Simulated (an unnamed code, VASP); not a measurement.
# Cross-check of Te2Mo between VASP and the unnamed code, part 2 of 2

One calculation is typed for both programs; each brings its own data sets. How far apart do they land? The cell is taken from a series of runs on this material, whose earlier steps may have relaxed, scaled, displaced or heated it; both programs get it as it stands.

VASP 6.6.1 and the unnamed code.

So far: The structure; VASP: zone-centre phonons, PBEsol.

**3. The unnamed code: zone-centre phonons, PBEsol**

Level of this step: the unnamed code beside VASP: Kohn-Sham DFT, plane waves, PBEsol (unnamed code).

The unnamed code runs on its PAW soft_1 files.

The same cell, functional, mesh and smearing now go to the unnamed code, which takes its cutoff from its data sets.

input.yaml

```yaml
crystal:
  lattice:
    - [3.3953067988, 0.0, 0.0]
    - [-1.6976533994, 2.9701231731, 0.0]
    - [0.0, 0.0, 30.424]
  atoms:
    - { symbol: Mo, position: [0.0, 0.0, 0.328687878] }
    - { symbol: Te, position: [0.3322898604, 0.6645797208, 0.3902319] }
    - { symbol: Te, position: [0.6677101396, 0.3354202792, 0.267143856] }
  periodic: [true, true, false]
kpoints:
  mp_grid: { grid: [15, 15, 1] }
hamiltonian:
  xc: pbesol
  pseudopotentials: { kind: paw, paw: { folder: soft_1 }, xc_functional: pbe }
scf:
  occupations: { method: methfessel_paxton, width: 0.2 }
output:
  eigenvalues: true
phonons:
  method: dfpt
```

Command:

```sh
dft run input.yaml --threads 4 --pin off --max-ram 16384MiB --backend cpu --events-out ev --progress --plain --runs-dir out
```

Numbers of over 12 decimals in the logs are rounded to 6 here.

Output:

```text
Warning: crystal.symmetry: narrowed to the stabiliser of the run's FFT grids — unitary ops 4 → 2. A phonons.method: dfpt run fills in the rows of the dynamical matrix that it does not solve by its symmetry operations, which is exact only for operations that map its FFT grids onto themselves: filled in by any other, the frequencies could depend on the order in which like atoms are typed, or, by more than the grids' own error, on where the crystal sits among the grids' points. Excluded: 2 operations. The run can therefore solve more perturbations, solve them on more k-points, or both, and cost more. [rest of the remark cut]
Engine: dft, aarch64-unknown-linux-gnu
Pseudopotentials: kind: paw
Pseudopotential: Mo, paw, valence charge 14, recommended cutoff 420 eV (normal), soft_1/Mo.paw
Pseudopotential: Te, paw, valence charge 16, recommended cutoff 420 eV (normal), soft_1/Te.paw
Functional definition: PBEsol
  exchange = pbesol_x
  correlation = pbesol_c
Crystal: 3 atoms, lattice volume = 306.810 Å³
Basis set: ecut = 420 eV, 5985 PW (Γ), exchange–correlation on 48×48×432 points (8 copies of the dense FFT grid, shifted against one another)
Bands: 28, of which v1, the nominal top of the filled ones, is band 23 counted from 1 (22 counted from 0)
Symmetry: 4 space group operations
k-points: 64 of 225 (irreducible under 2 space group operations, time reversal used)
Non-local potential: Mo, projectors of the file, l = 0: 3, l = 1: 2, l = 2: 2, l = 3: 1
Non-local potential: Te, projectors of the file, l = 0: 2, l = 1: 2, l = 2: 2, l = 3: 1
PAW form: soft (Blöchl's): semilocal exchange-correlation on the pseudo side does not see the compensation charge
PAW frozen core: Mo, regenerated for the run's functional, and the local potential with it (the file was generated under x = pbe(κ = 0.804, μ = 0.219515), c = pbe(β = 0.066725))
PAW frozen core: Te, regenerated for the run's functional, and the local potential with it (the file was generated under x = pbe(κ = 0.804, μ = 0.219515), c = pbe(β = 0.066725))
PAW one-centre angular grid: Mo, 590 points (default); XC on 64 Gauss nodes
PAW one-centre angular grid: Te, 590 points (default); XC on 64 Gauss nodes
Initial density: superposition of atomic densities (neutral atoms: chi_scale 0, normalization atom)
Initial wavefunctions: pseudopotential atomic-orbital guess
Functional: x = pbesol(κ = 0.804, μ = 0.123457), c = pbesol(β = 0.046)
SCF iter   1: F=—  HF=-18701.699475 eV  |F-HF|=—  |Δ(HF+E_count)|=         —  Δρ=2.36e-2  dr2=2.35e0  ethr=3.10e-3  ⟨swp⟩=15.9  Hψ=13893  notcnv=0
preconditioner: auto → LDOS  [metal: Δε(μ)=0.012 eV  Ē_g=7.772 eV  σ=0.200 eV  W_gap=0.05  n_scr=18 (ndim 8)  ℏωp=9.0 eV  f_vac=0.735  D(μ)=0.73/eV (n_scr^D=6)  β→1.0]
SCF iter   2: F=—  HF=-18701.673843 eV  |F-HF|=—  |Δ(HF+E_count)|=   2.56e-2  S|Δr|=    0.00e0  Δρ=2.45e-2  dr2=2.72e0  ethr=3.10e-3  ⟨swp⟩=4.3  Hψ=5096  notcnv=0  defer=7
SCF iter   3: F=—  HF=-18700.991248 eV  |F-HF|=—  |Δ(HF+E_count)|=   6.83e-1  S|Δr|=    0.00e0  Δρ=3.66e-3  dr2=7.62e-2  ethr=3.10e-3  ⟨swp⟩=3.9  Hψ=4911  notcnv=0  defer=8
SCF iter   4: F=—  HF=-18700.978877 eV  |F-HF|=—  |Δ(HF+E_count)|=   1.24e-2  S|Δr|=    0.00e0  Δρ=8.48e-4  dr2=8.37e-3  ethr=1.66e-4  ⟨swp⟩=2.7  Hψ=3092  notcnv=0  defer=4
SCF iter   5: F=—  HF=-18700.977214 eV  |F-HF|=—  |Δ(HF+E_count)|=   1.66e-3  S|Δr|=    0.00e0  Δρ=2.28e-4  dr2=2.47e-4  ethr=1.82e-5  ⟨swp⟩=4.1  Hψ=4431  notcnv=0  defer=4
SCF iter   6: F=—  HF=-18700.977246 eV  |F-HF|=—  |Δ(HF+E_count)|=   3.19e-5  S|Δr|=    0.00e0  Δρ=5.73e-5  dr2=5.77e-6  ethr=5.38e-7  ⟨swp⟩=3.7  Hψ=3836  notcnv=0  defer=4
SCF iter   7: F=—  HF=-18700.977257 eV  |F-HF|=—  |Δ(HF+E_count)|=   1.07e-5  S|Δr|=    0.00e0  Δρ=9.27e-6  dr2=1.90e-7  ethr=1.25e-8  ⟨swp⟩=3.6  Hψ=4171  notcnv=0  defer=4
SCF iter   8: F=—  HF=-18700.977248 eV  |F-HF|=—  |Δ(HF+E_count)|=   8.83e-6  S|Δr|=    0.00e0  Δρ=1.50e-6  dr2=5.55e-9  ethr=4.13e-10  ⟨swp⟩=4.0  Hψ=4322  notcnv=0  defer=5
SCF iter   9: F=—  HF=-18700.977248 eV  |F-HF|=—  |Δ(HF+E_count)|=   1.28e-8  S|Δr|=    0.00e0  Δρ=2.77e-7  dr2=6.38e-10  ethr=1.21e-11  ⟨swp⟩=3.7  Hψ=4248  notcnv=0  defer=5
SCF iter  10: F=—  HF=-18700.977248 eV  |F-HF|=—  |Δ(HF+E_count)|=   1.32e-9  S|Δr|=    0.00e0  Δρ=5.17e-8  dr2=1.14e-11  ethr=1.39e-12  ⟨swp⟩=3.4  Hψ=3609  notcnv=0  defer=5
SCF iter  11: F=-18700.977248 eV  HF=-18700.977248 eV  |F-HF|=1.46e-11  |Δ(HF+E_count)|=  3.24e-10  S|Δr|=    0.00e0  Δρ=1.67e-8  dr2=9.11e-13  ethr=1.00e-12  ⟨swp⟩=16.5  Hψ=14619  notcnv=0
SCF 1 converged in 11 iterations: F = -18700.977248 eV  dr2 = 9.11e-13
  greatest PAW one-centre occupation: 0.998 electrons in one spin orbital (limit 2), on the Mo atom at site 0 (counted from 0), in its partial waves of l = 0
DFPT response loops at Γ: preconditioner auto → none (partly filled bands, converged f_vac=0.739); β = 0.50; Broyden in place of MSR1
SCF converged after 11 iterations
Stability not checked: this state was not tested for a lower state beside it, because cold or Methfessel-Paxton smearing, or corrected tetrahedra, fill the levels in a way that the test cannot read (fill_not_monotonic; see scf.lower_state_search)
Free energy (F): -18700.977248 eV
Harris-Foulkes:  -18700.977248 eV  (|F-HF|=1.46e-11)
Internal energy: -18700.982385 eV  (E = F + TS)
E sigma→0 (E₀):  -18700.978532 eV
Entropy (-TS):   0.005137 eV (1.712 meV/atom)
Fermi energy:    -4.249288 eV
Step filling:    the computed levels leave a gap of 0.0081 eV = 0.0 smearing widths at the electron count; against every level under it full and every level over it empty, smearing changes F+E_penalty+E_count by +2.097 meV and its σ→0 estimate by +0.813 meV
--- Per-component energies (eV) ---
  E_band       = -1362.860034
  E_kinetic    = 769.746288
  E_local      = -112305.115870  (includes V_loc(G=0)·N_el)
  E_nonlocal   = 289.123644
  E_hartree    = 55631.308607
  E_xc         = -418.774936
  E_vxc        = -423.726383  (∫ρ·V_xc dr)
  E_paw        = -12343.013689  (= ΣΔE_a)
  E_vpaw       = -955.505040  (= ΣTr[D̂ρ^β])
  E_aug_tail   = 0.000217  (compensation charges beyond the density's cutoff)
  E_ewald      = 49674.784432
  E_core_change = 0.958922  (= ΣΔE_core)
  E_smearing   = 0.005137  (= −TS)
  E_closure    = -0.000000  (closes the sum)
  Σ components = -18700.977248   (vs F -18700.977248, Δ=0.00e0)
--- Band table (eV; the first three rows and the last of 64) ---
  k-point 0: bands = [... 19 lower, -6.5450, -5.7887, -4.9812, -4.9026, -2.4821, -2.3724, -0.6792, -0.4397, ... 1 higher]
  k-point 1: bands = [... 19 lower, -6.5089, -5.7848, -5.0998, -4.9814, -2.8124, -2.3629, -0.8864 (-0.8865°), -0.5829, ... 1 higher]
  k-point 2: bands = [... 19 lower, -6.4400, -5.8793, -5.4229, -5.1484, -3.3747, -2.3960, -1.7735, -0.6885, ... 1 higher]
  k-point 63: bands = [... 19 lower, -7.7854, -7.5314, -6.7618, -4.4969, -4.1328, -3.0611, -2.7393, -1.0916, ... 1 higher]
  ° read free of the cell's end (the report's vacuum.weakly_bound_levels)
--- Phonons (Γ-DFPT): 9 representative perturbations + reference, on 64 of 225 k-points (Σ response iterations 36) ---
  ASR residual: 1.023e-4 → 0.000e0 eV/Å²; symmetrization residual: 5.298e-5 eV/Å²
  The last average, over the group as it would stand without the narrowing to the FFT grids, took up to 1.014e-5 eV/Å² of the zone centre's force constants
  ASR residual per site (eV/Å²): 1.02e-4 4.88e-5 5.12e-5
  Γ frequencies (cm⁻¹): 0.00 0.00 0.00 112.40 112.85 163.80 180.93 183.10 248.43
  non-analytic LO–TO correction: not included (Born effective charges unavailable; polar crystals: no LO–TO splitting at Γ)
```

It took 2.5 min on 4 threads of Arm Neoverse V1, shared host; peak memory 2 GiB.

The column dr2 measures how far the density is from self-consistency, as an energy; F and HF (Harris–Foulkes) agree once it is small.

**4. Comparison**

Known differences besides the potentials themselves: the unnamed code cuts the interaction across the vacuum, VASP repeats the sheet without a dipole correction; the data sets hold 46 valence electrons in the unnamed code (on its PAW soft_1 files) and 26 in VASP; the cutoff is 420 eV in the unnamed code and 500 eV in VASP; the unnamed code makes its cores anew for this functional, VASP keeps those of its PBE data sets. Total energies have different zeros and are not compared.

The two programs side by side:

| quantity | unnamed code | VASP | difference |
| --- | --- | --- | --- |
| optical mode 1 (cm⁻¹) | 112.4 | 112.4 | -0.01 % |
| optical mode 2 (cm⁻¹) | 112.8 | 112.8 | +0.03 % |
| optical mode 3 (cm⁻¹) | 163.8 | 164.3 | -0.29 % |
| optical mode 4 (cm⁻¹) | 180.9 | 181.1 | -0.08 % |
| optical mode 5 (cm⁻¹) | 183.1 | 183.1 | -0.01 % |
| optical mode 6 (cm⁻¹) | 248.4 | 249.8 | -0.53 % |

Modes are paired by rising frequency, not by their patterns, so a pair may set unlike modes beside each other; they are those without the splitting of longitudinal modes. Where the cell holds vacuum, a pressure given here is an average over it and none of the material.

**5. Results**

```json
{
 "r.m.s. difference of the optical zone-centre modes, each program's sorted by frequency (zone-centre phonons, PBEsol)": "0.58 cm⁻¹",
 "difference in optical mode 6 (zone-centre phonons, PBEsol)": "-0.5 %"
}
```

The r.m.s. difference of the optical zone-centre modes, each program's sorted by frequency is 0.58 cm⁻¹ (zone-centre phonons, PBEsol). The data sets hold unlike numbers of valence electrons (46 in the unnamed code and 26 in VASP), so part of the differences may come from the potentials. Among the rows given in per cent, the largest difference of the zone-centre phonons, PBEsol pair is in optical mode 6, -0.5 %. How closely two codes agree says nothing of how well the functional describes the real material.

[Lines on the potential files, build, host, timing and source positions are cut from VASP's logs without a mark.]

[Logs are printed without paths, hosts, clocks, repeated set-up lines and the standing remarks that a program may print on its own settings, such as how far it seeks lower states.]

[Hosts, paths, dates, database ids (printed as entryN), source tags and the programs' standing remarks are cut or masked in the printed files.]

[VASP runs that did not converge can be left out without a line of their own.]
